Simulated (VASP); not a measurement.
# ZnH2: band edges, masses and strain, part 2 of 10

Wanted: where the band edges of ZnH2 lie, how heavy the carriers are and how strain moves the gap. The cell is generated by rule, not measured, and may not be a known phase.

VASP 6.6.1, plane waves and PAW; the level of theory is named at each step.

So far: The structure; Relaxation of the atoms.

**3. Bands on a dense mesh**

Level of this step: PBEsol; plane waves and PAW (Zn, H); invented cell (VASP).

A dense even mesh and a path are solved together, since either alone can miss a band edge.

File INCAR:

```
SYSTEM = ZnH2
PREC = Accurate
ENCUT = 400
EDIFF = 1E-06
NELM = 100
ISMEAR = 0
SIGMA = 0.02
LREAL = .FALSE.
ALGO = Normal
GGA = PS
NBANDS = 20
LORBIT = 11
LWAVE = .FALSE.
LCHARG = .FALSE.
KPAR = 4
ISIF = 2
```

File POSCAR:

```
ZnH2
1.0
    3.0264171230      0.0000000000      0.0000000000
   -1.5132085620      2.6209541110      0.0000000000
    0.0000000000      0.0000000000      5.3710600000
Zn H
1 2
Direct
    0.0000000000      0.0000000000      0.0000000000
    0.3333333330      0.6666666670      0.1599022524
    0.6666666670      0.3333333330      0.8400977476
```

File KPOINTS:

```
Automatic mesh
0
Gamma
16 16 8
0 0 0
```

File KPOINTS_OPT:

```
Line mode
24
Line-mode
Reciprocal
  0.00000000   0.00000000   0.00000000 GAMMA
  0.50000000   0.00000000   0.00000000 M

  0.50000000   0.00000000   0.00000000 M
  0.33333333   0.33333333   0.00000000 K

  0.33333333   0.33333333   0.00000000 K
  0.00000000   0.00000000   0.00000000 GAMMA

  0.00000000   0.00000000   0.00000000 GAMMA
  0.00000000   0.00000000   0.50000000 A

  0.00000000   0.00000000   0.50000000 A
  0.50000000   0.00000000   0.50000000 L

  0.50000000   0.00000000   0.50000000 L
  0.33333333   0.33333333   0.50000000 H

  0.33333333   0.33333333   0.50000000 H
  0.00000000   0.00000000   0.50000000 A

  0.50000000   0.00000000   0.50000000 L
  0.50000000   0.00000000   0.00000000 M

  0.33333333   0.33333333   0.00000000 K
  0.33333333   0.33333333   0.50000000 H
```

The projector-augmented-wave data sets are Zn and H (PBE family, release 64).

Launch:

```console
mpirun -np 4 vasp_std
```

What it wrote:

```text
[banner, memory and clock lines left out]
running    4 mpi-ranks, on    1 nodes
 distrk:  each k-point on    1 cores,    4 groups
 distr:  one band on    1 cores,    1 groups

 POSCAR found type information on POSCAR ZnH
 POSCAR found :  2 types and       3 ions
 [... a notice as in an earlier step ...]

 LDA part: xc-table for (Slater+PW92), standard interpolation
 POSCAR, INCAR and KPOINTS ok, starting setup
 FFT: planning ... GRIDC
 FFT: planning ... GRID_SOFT
 FFT: planning ... GRID
 WAVECAR not read
 entering main loop
       N       E                     dE             d eps       ncg     rms          rms(c)
DAV:   1     0.614654941951E+02    0.61465E+02   -0.53064E+03  8592   0.651E+02
DAV:   2    -0.293468311310E+01   -0.64400E+02   -0.57900E+02  8852   0.169E+02
DAV:   3    -0.758465124312E+01   -0.46500E+01   -0.46133E+01  9988   0.440E+01
DAV:   4    -0.762276249924E+01   -0.38111E-01   -0.38102E-01  9772   0.418E+00
DAV:   5    -0.762280851916E+01   -0.46020E-04   -0.46020E-04  9504   0.137E-01    0.506E+00
DAV:   6    -0.716774676324E+01    0.45506E+00   -0.73129E-01 10512   0.182E+01    0.367E+00
DAV:   7    -0.708575599831E+01    0.81991E-01   -0.15791E-01  9200   0.277E+00    0.121E+00
DAV:   8    -0.707843341052E+01    0.73226E-02   -0.17037E-02 10392   0.105E+00    0.276E-01
DAV:   9    -0.707904870846E+01   -0.61530E-03   -0.22949E-03  9364   0.274E-01    0.424E-02
DAV:  10    -0.707907524288E+01   -0.26534E-04   -0.11156E-04 10052   0.139E-01    0.147E-02
DAV:  11    -0.707910764572E+01   -0.32403E-04   -0.28962E-05  9208   0.410E-02    0.641E-03
DAV:  12    -0.707910770779E+01   -0.62078E-07   -0.16891E-06  9768   0.168E-02
   1 F= -.70791077E+01 E0= -.70791077E+01  d E =-.244258E-13
 Start KPOINTS_OPT (optional k-point list driver)
k-point batch [1-213\216]
       N       E                     dE             ncg
DAV:   1    -0.716479763295E+04   -0.86830E+05     8576
DAV:   2    -0.212232552612E+05   -0.14058E+05     8976
DAV:   3    -0.222497778495E+05   -0.10265E+04    10008
DAV:   4    -0.222583465023E+05   -0.85687E+01    10008
DAV:   5    -0.222583577831E+05   -0.11281E-01     9440
DAV:   6    -0.222583578147E+05   -0.31602E-04     9604
DAV:   7    -0.222583578151E+05   -0.35950E-06     7536
k-point batch [214-216\216]
       N       E                     dE             ncg
DAV:   1     0.787524721389E+05   -0.17523E+04      120
DAV:   2     0.785448059373E+05   -0.20767E+03      124
DAV:   3     0.785302159936E+05   -0.14590E+02      140
DAV:   4     0.785301112039E+05   -0.10479E+00      128
DAV:   5     0.785301110765E+05   -0.12740E-03      136
DAV:   6     0.785301110763E+05   -0.28814E-06      108
```

Wall time 38 s (4 MPI ranks of AMD EPYC 7R43, shared host); peak memory 1.1 GiB.

From OUTCAR (step 3):

```text
The static configuration has the point symmetry D_3d.

 Found    213 irreducible k-points:

   k-points           NKPTS =    213   k-points in BZ     NKDIM =    213   number of bands    NBANDS=     20

   NELECT =      14.0000    total number of electrons

 E-fermi :  -2.2588

 k-point     1 :       0.0000    0.0000    0.0000
  band No.  band energies     occupation
    ...
      3      -8.2744      2.00000
      4      -8.0940      2.00000
      5      -8.0363      2.00000
      6      -8.0363      2.00000
      7      -4.5683      2.00000
      8       2.3747      0.00000
      9       8.3164      0.00000
     10      10.0900      0.00000
     11      11.8804      0.00000
     12      11.8805      0.00000
    ...

 k-point     2 :       0.0625    0.0000    0.0000
  band No.  band energies     occupation
    ...
      3      -8.2596      2.00000
      4      -8.0864      2.00000
      5      -8.0623      2.00000
      6      -8.0385      2.00000
      7      -4.4607      2.00000
      8       2.4540      0.00000
      9       8.0063      0.00000
     10       9.3390      0.00000
     11      11.3383      0.00000
     12      11.7482      0.00000
    ...

  Total       -2.8015006     -2.8015006     -0.1924638      0.0000000      0.0000000     -0.0000000
  in kB     -105.3545029   -105.3545029     -7.2378819      0.0000000      0.0000000     -0.0000000
  external PRESSURE =     -72.6489626 kB  Pullay stress =       0.0000000 kB

 POSITION                                       TOTAL-FORCE (eV/Angst)
 -----------------------------------------------------------------------------------
      0.00000      0.00000      0.00000         0.000000      0.000000      0.000000
     -0.00000      1.74730      0.85884         0.000000     -0.000000     -0.001534
      1.51321      0.87365      4.51222        -0.000000      0.000000      0.001534
 -----------------------------------------------------------------------------------
    total drift:                               -0.000000     -0.000000     -0.000000

  FREE ENERGIE OF THE ION-ELECTRON SYSTEM (eV)
  ---------------------------------------------------
  free  energy   TOTEN  =        -7.0791077078 eV

  energy  without entropy=       -7.0791077078  energy(sigma->0) =       -7.07910771

 total charge
# of ion       s       p       d       tot
------------------------------------------
    1        0.484   0.389   9.781  10.653
    2        0.492   0.007   0.000   0.499
    3        0.492   0.007   0.000   0.499
--------------------------------------------------
tot          1.468   0.403   9.781  11.651

[... 5 parts as in an earlier step ...]

[... 7 further parts left out ...]
```

Numbers from this step:

- SCF cycles: 12
- bands: 20
- irreducible k-points: 213
- Fermi energy: -2.259 eV
- pressure: -7.265 GPa
- least gap on mesh and path: 1.226 eV
- least direct gap on mesh and path: 2.329 eV
- valence top at k: 0.2319, 0.2319, 0
- conduction bottom at k: 0.3333, 0.3333, 0
- least direct gap at k: 0.2899, 0.2899, 0

The electronic bands at the labelled points (eV, zero at the valence-band top; v1 is the highest filled band, c1 the lowest empty one):

```tsv
point	v4	v3	v2	v1	c1	c2	c3	c4
Γ	-5.78	-5.72	-5.72	-2.25	4.69	10.63	12.41	14.20
0.48 of the way	-5.79	-5.73	-5.65	-0.96	5.77	5.98	8.92	10.98
M	-5.73	-5.54	-3.71	-1.36	3.72	5.04	9.21	9.60
0.48 of the way	-5.74	-5.72	-3.03	-1.18	2.92	5.53	7.14	9.89
K	-5.89	-5.75	-1.45	-1.45	1.23	7.06	7.16	7.16
0.48 of the way	-5.80	-5.70	-5.33	-0.43	5.37	5.94	6.56	10.90
Γ	-5.78	-5.72	-5.72	-2.25	4.69	10.63	12.41	14.20
0.48 of the way	-5.76	-5.72	-5.72	-2.49	5.52	10.30	12.36	14.23
A	-5.73	-5.72	-5.72	-2.74	7.00	9.20	12.29	13.12
0.48 of the way	-5.79	-5.73	-5.61	-1.40	5.56	8.02	9.80	10.87
L	-5.72	-5.54	-3.66	-1.30	3.37	4.29	9.28	10.36
0.48 of the way	-5.73	-5.72	-2.98	-1.13	2.84	4.77	6.60	9.98
H	-5.89	-5.75	-1.41	-1.41	1.34	6.22	6.48	6.48
0.48 of the way	-5.80	-5.70	-5.28	-0.80	5.36	5.46	9.79	10.38
A	-5.73	-5.72	-5.72	-2.74	7.00	9.20	12.29	13.12
jump to L	-5.72	-5.54	-3.66	-1.30	3.37	4.29	9.28	10.36
0.48 of the way	-5.73	-5.54	-3.68	-1.33	3.52	4.61	9.25	10.00
M	-5.73	-5.54	-3.71	-1.36	3.72	5.04	9.21	9.60
jump to K	-5.89	-5.75	-1.45	-1.45	1.23	7.06	7.16	7.16
0.48 of the way	-5.89	-5.75	-1.43	-1.43	1.28	6.63	6.81	6.81
H	-5.89	-5.75	-1.41	-1.41	1.34	6.22	6.48	6.48
```

Of the projections kept (Zn, H), the largest for each band there; the rest of the weight can lie on other orbitals:

```tsv
point	v4	v3	v2	v1	c1	c2	c3	c4
Γ	Zn 0.99	Zn 1.00	Zn 1.00	H 0.65	Zn 0.91	H 0.80	H 0.65	Zn 0.96
M	Zn 1.00	Zn 1.00	H 0.55	Zn 0.78	Zn 0.57	Zn 0.83	Zn 0.92	Zn 0.78
K	Zn 1.00	Zn 1.00	Zn 0.56	Zn 0.56	Zn 0.98	Zn 0.96	Zn 0.62	Zn 0.62
Γ	Zn 0.99	Zn 1.00	Zn 1.00	H 0.65	Zn 0.91	H 0.80	H 0.65	Zn 0.96
A	Zn 0.98	Zn 1.00	Zn 1.00	H 0.65	H 0.95	Zn 0.71	Zn 0.60	H 0.63
L	Zn 1.00	Zn 1.00	H 0.55	Zn 0.77	Zn 0.61	Zn 0.85	Zn 0.93	Zn 0.68
```

At this level the gap is 1.23 eV. At -7.3 GPa the cell is away from the equilibrium volume of this level: left free, it would shrink.

**4. Effective masses**

Masses follow from the curvature at each edge; two step lengths test the parabola and the numerical noise.

File INCAR:

```
SYSTEM = ZnH2
PREC = Accurate
ENCUT = 400
EDIFF = 1E-08
NELM = 100
ISMEAR = 0
SIGMA = 0.02
LREAL = .FALSE.
ALGO = Normal
GGA = PS
NBANDS = 13
LORBIT = 11
LWAVE = .FALSE.
LCHARG = .FALSE.
KPAR = 4
```

POSCAR is that of step 3.

File KPOINTS:

```
Automatic mesh
0
Gamma
10 10 6
0 0 0
```

File KPOINTS_OPT:

```
points round the band edges
26
Reciprocal
  0.2318840600   0.2318840600   0.0000000000 1
  0.3333333300   0.3333333300   0.0000000000 1
  0.2280307060   0.2338107370   0.0000000000 1
  0.2357374140   0.2299573830   0.0000000000 1
  0.2318840600   0.2285469576   0.0000000000 1
  0.2318840600   0.2352211624   0.0000000000 1
  0.2318840600   0.2318840600  -0.0068386460 1
  0.2318840600   0.2318840600   0.0068386460 1
  0.2174339827   0.2391090987   0.0000000000 1
  0.2463341373   0.2246590213   0.0000000000 1
  0.2318840600   0.2193699259   0.0000000000 1
  0.2318840600   0.2443981941   0.0000000000 1
  0.2318840600   0.2318840600  -0.0256449225 1
  0.2318840600   0.2318840600   0.0256449225 1
  0.3294799760   0.3352600070   0.0000000000 1
  0.3371866840   0.3314066530   0.0000000000 1
  0.3333333300   0.3299962276   0.0000000000 1
  0.3333333300   0.3366704324   0.0000000000 1
  0.3333333300   0.3333333300  -0.0068386460 1
  0.3333333300   0.3333333300   0.0068386460 1
  0.3188832527   0.3405583687   0.0000000000 1
  0.3477834073   0.3261082913   0.0000000000 1
  0.3333333300   0.3208191959   0.0000000000 1
  0.3333333300   0.3458474641   0.0000000000 1
  0.3333333300   0.3333333300  -0.0256449225 1
  0.3333333300   0.3333333300   0.0256449225 1
```

Launch:

```console
mpirun -np 4 vasp_std
```

What it wrote:

```text
[... set-up lines as in an earlier step ...]
 entering main loop
       N       E                     dE             d eps       ncg     rms          rms(c)
DAV:   1     0.444062865230E+02    0.44406E+02   -0.59749E+03  1880   0.100E+03
DAV:   2    -0.519061452183E+01   -0.49597E+02   -0.47197E+02  2037   0.195E+02
DAV:   3    -0.760839313951E+01   -0.24178E+01   -0.24115E+01  2227   0.459E+01
DAV:   4    -0.762271742966E+01   -0.14324E-01   -0.14324E-01  2027   0.403E+00
DAV:   5    -0.762274667787E+01   -0.29248E-04   -0.29248E-04  2247   0.153E-01    0.506E+00
DAV:   6    -0.716509263837E+01    0.45765E+00   -0.10917E+00  2314   0.278E+01    0.368E+00
DAV:   7    -0.708455903213E+01    0.80534E-01   -0.22235E-01  2047   0.444E+00    0.120E+00
DAV:   8    -0.707809466242E+01    0.64644E-02   -0.23225E-02  2317   0.149E+00    0.281E-01
DAV:   9    -0.707865437082E+01   -0.55971E-03   -0.21723E-03  2027   0.429E-01    0.401E-02
DAV:  10    -0.707867559070E+01   -0.21220E-04   -0.22927E-04  2270   0.295E-01    0.153E-02
DAV:  11    -0.707870989155E+01   -0.34301E-04   -0.49451E-05  2022   0.975E-02    0.923E-03
DAV:  12    -0.707870973403E+01    0.15752E-06   -0.41087E-06  2187   0.370E-02    0.251E-03
DAV:  13    -0.707871020970E+01   -0.47567E-06   -0.96355E-07  2052   0.130E-02    0.314E-04
DAV:  14    -0.707871023380E+01   -0.24098E-07   -0.16758E-07  2202   0.414E-03    0.642E-04
DAV:  15    -0.707871026052E+01   -0.26715E-07   -0.13305E-08  1904   0.195E-03    0.332E-04
DAV:  16    -0.707871025819E+01    0.23304E-08   -0.16584E-09  1066   0.803E-04
   1 F= -.70787103E+01 E0= -.70787103E+01  d E =-.521248E-11
 Start KPOINTS_OPT (optional k-point list driver)
k-point batch [1-26\26]
       N       E                     dE             ncg
DAV:   1    -0.651038044816E+03   -0.14469E+05      676
DAV:   2    -0.193728599836E+04   -0.12862E+04      746
DAV:   3    -0.200226367190E+04   -0.64978E+02      756
DAV:   4    -0.200265297232E+04   -0.38930E+00      786
DAV:   5    -0.200265375218E+04   -0.77986E-03      816
DAV:   6    -0.200265375576E+04   -0.35788E-05      761
DAV:   7    -0.200265375578E+04   -0.22545E-07      626
DAV:   8    -0.200265375578E+04   -0.11396E-08      503
```

The job ended after 9.8 s (4 MPI ranks; peak memory 0.55 GiB; 36 s of CPU time).

OUTCAR, selected parts (step 4):

```text
The static configuration has the point symmetry D_3d.

 Found     72 irreducible k-points:

   NELECT =      14.0000    total number of electrons

 E-fermi :  -2.3599

 k-point     1 :       0.0000    0.0000    0.0000
  band No.  band energies     occupation
    ...
      3      -8.2733      2.00000
      4      -8.0931      2.00000
      5      -8.0353      2.00000
      6      -8.0353      2.00000
      7      -4.5675      2.00000
      8       2.3773      0.00000
      9       8.3173      0.00000
     10      10.0915      0.00000
     11      11.8813      0.00000
     12      11.8813      0.00000
    ...

 k-point     2 :       0.1000   -0.0000    0.0000
  band No.  band energies     occupation
    ...
      3      -8.2365      2.00000
      4      -8.0964      2.00000
      5      -8.0733      2.00000
      6      -8.0409      2.00000
      7      -4.3000      2.00000
      8       2.5803      0.00000
      9       7.4282      0.00000
     10       8.6097      0.00000
     11      10.7583      0.00000
     12      11.6618      0.00000
    ...

  Total       -2.8027783     -2.8027783     -0.1965648      0.0000000     -0.0000000      0.0000000
  in kB     -105.4025516   -105.4025516     -7.3921066      0.0000000     -0.0000000      0.0000000
  external PRESSURE =     -72.7324033 kB  Pullay stress =       0.0000000 kB

 POSITION                                       TOTAL-FORCE (eV/Angst)
 -----------------------------------------------------------------------------------
      0.00000      0.00000      0.00000        -0.000000      0.000000      0.000000
     -0.00000      1.74730      0.85884         0.000000      0.000000     -0.001324
      1.51321      0.87365      4.51222        -0.000000     -0.000000      0.001324
 -----------------------------------------------------------------------------------
    total drift:                               -0.000000     -0.000000     -0.000000

  FREE ENERGIE OF THE ION-ELECTRON SYSTEM (eV)
  ---------------------------------------------------
  free  energy   TOTEN  =        -7.0787102582 eV

  energy  without entropy=       -7.0787102582  energy(sigma->0) =       -7.07871026

[... 9 parts as in an earlier step ...]

[... 5 further parts left out ...]
```

Numbers from this step:

| Property | Result |
| --- | --- |
| SCF cycles | 16 |
| bands | 13 |
| irreducible k-points | 72 |
| Fermi energy | -2.360 eV |
| pressure | -7.273 GPa |
| least direct gap at k | 0.3, 0.3, 0 |

Central differences; holes have negative curvature. Effective masses along the Cartesian axes:

```tsv
edge	band from the gap	direction	step (Å⁻¹)	mass (electron masses)
VBM	-1	x	0.008	-0.4753
VBM	-1	y	0.008	-0.3892
VBM	-1	z	0.008	-3.322
VBM	-1	x	0.03	-0.4695
VBM	-1	y	0.03	-0.3857
VBM	-1	z	0.03	-3.062
CBM	1	x	0.008	0.2047
CBM	1	y	0.008	0.2044
CBM	1	z	0.008	4.757
CBM	1	x	0.03	0.2035
CBM	1	y	0.03	0.2035
CBM	1	z	0.03	4.906
```

The run ends at a pressure of -7.27 GPa, with forces up to 0.0013 eV/Å.

(Part 2 of 10 ends here.)

[Lines on the potential files, build, host, timing and source positions are cut from VASP's logs without a mark.]

[Logs are printed without paths, hosts, clocks, repeated set-up lines and the standing remarks that a program may print on its own settings, such as how far it seeks lower states.]

[Hosts, paths, dates, database ids (printed as entryN), source tags and the programs' standing remarks are cut or masked in the printed files.]

[In band tables of VASP the shares of atoms and orbitals are scaled to a sum of 1 inside the atoms' spheres.]
